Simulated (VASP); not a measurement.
Output of a VASP run:

### OSZICAR
```
       N       E                     dE             d eps       ncg     rms          rms(c)
DAV:   1     0.290902511594E+03    0.29090E+03   -0.14411E+04  9320   0.176E+03
DAV:   2     0.416116934500E+01   -0.28674E+03   -0.27878E+03  8978   0.369E+02
DAV:   3    -0.195398435529E+02   -0.23701E+02   -0.22773E+02 11124   0.139E+02
DAV:   4    -0.202199281008E+02   -0.68008E+00   -0.67553E+00 11774   0.251E+01
DAV:   5    -0.202312697043E+02   -0.11342E-01   -0.11317E-01 12594   0.255E+00    0.171E+01
DAV:   6    -0.184552485159E+02    0.17760E+01   -0.33141E+01 10060   0.123E+02    0.807E+00
DAV:   7    -0.170465164681E+02    0.14087E+01   -0.84624E+00 10854   0.908E+01    0.503E+00
DAV:   8    -0.170483445386E+02   -0.18281E-02   -0.57100E-01 11624   0.813E+00    0.333E+00
DAV:   9    -0.170505979441E+02   -0.22534E-02   -0.35912E-01 13706   0.144E+01    0.198E+00
DAV:  10    -0.170177392114E+02    0.32859E-01   -0.10981E-01 14088   0.102E+01    0.466E-01
DAV:  11    -0.170175921846E+02    0.14703E-03   -0.30017E-02 13704   0.330E+00    0.315E-01
DAV:  12    -0.170173169743E+02    0.27521E-03   -0.18660E-03 13588   0.913E-01    0.446E-02
DAV:  13    -0.170173105894E+02    0.63849E-05   -0.23882E-04 13700   0.269E-01    0.230E-02
DAV:  14    -0.170173096274E+02    0.96203E-06   -0.16428E-05 12496   0.130E-01    0.123E-02
DAV:  15    -0.170173086400E+02    0.98737E-06   -0.51550E-06  8640   0.492E-02
   1 F= -.17017309E+02 E0= -.17017037E+02  d E =-.814043E-03
```

File OUTCAR:
```
------------------------ aborting loop because EDIFF is reached ----------------------------------------
  FORCE on cell =-STRESS in cart. coord.  units (eV):
  Direction    XX          YY          ZZ          XY          YZ          ZX
  --------------------------------------------------------------------------------------
  Total       -1.3860649     -1.3460646     -1.3722126      0.0059342     -0.0544119      0.0244841
  in kB      -42.6075226    -41.3779164    -42.1817059      0.1824154     -1.6726170      0.7526395
  external PRESSURE =     -42.0557149 kB  Pullay stress =       0.0000000 kB
  volume of cell :       52.12
      direct lattice vectors                 reciprocal lattice vectors
     3.735390000  0.000000000  0.000000000     0.267709664  0.000000000  0.000000000
     0.000000000  3.735390000  0.000000000     0.000000000  0.267709664  0.000000000
     0.000000000  0.000000000  3.735390000     0.000000000  0.000000000  0.267709664
  FREE ENERGIE OF THE ION-ELECTRON SYSTEM (eV)
  ---------------------------------------------------
  free  energy   TOTEN  =       -17.0173086400 eV

  energy  without entropy=      -17.0164945971  energy(sigma->0) =      -17.01703729
```
(Selected blocks of OUTCAR.)

File POSCAR:
```
Cu3Au
1
    3.7353900000     0.0000000000     0.0000000000
    0.0000000000     3.7353900000     0.0000000000
    0.0000000000     0.0000000000     3.7353900000
Cu Au
3 1
Direct
  0.0029270000   0.4914510000   0.5047270000
  0.4968850000   0.0103920000   0.4929340000
  0.4943200000   0.4964600000   0.0049050000
  0.0058680000   0.0016970000  -0.0025660000
```

Question: Write an INCAR and KPOINTS that could have produced this output.

Answer: One answer among several that fit: the input of the run itself, PBEsol GGA, plane waves, VASP's PBE PAW potentials (set 64).

INCAR:
```
SYSTEM=Cu3Au
LMAXMIX=6   ! l cut-off of mixed one-centre charges
ENCUT=300   ! plane-wave cut-off (eV)
ALGO=Normal
PREC=Accurate
GGA=PS
LWAVE=.FALSE.
SIGMA=0.2   ! width (eV)
EDIFF=1E-6
LASPH=.TRUE.   ! aspherical one-centre terms
LCHARG=.FALSE.
ISMEAR=1   ! Methfessel-Paxton
NELM=100   ! most electronic steps
ISIF=2   ! forces and stress, cell fixed
LREAL=.FALSE.   ! projection in real space or not
```

KPOINTS:
```
Automatic
0
Gamma
  7 7 7
0.5 0.5 0.5
```

POTCAR, in this order: Cu Au (PBE.64 set). Program: vasp_std.

At this cut-off the stress carries a Pulay error, which pulls relaxed volumes low.

The structure comes from a computed database's Cu3Au entry; how it stands against other phases isn't given here. The cell was not relaxed at this level, atoms are displaced from their ideal sites.
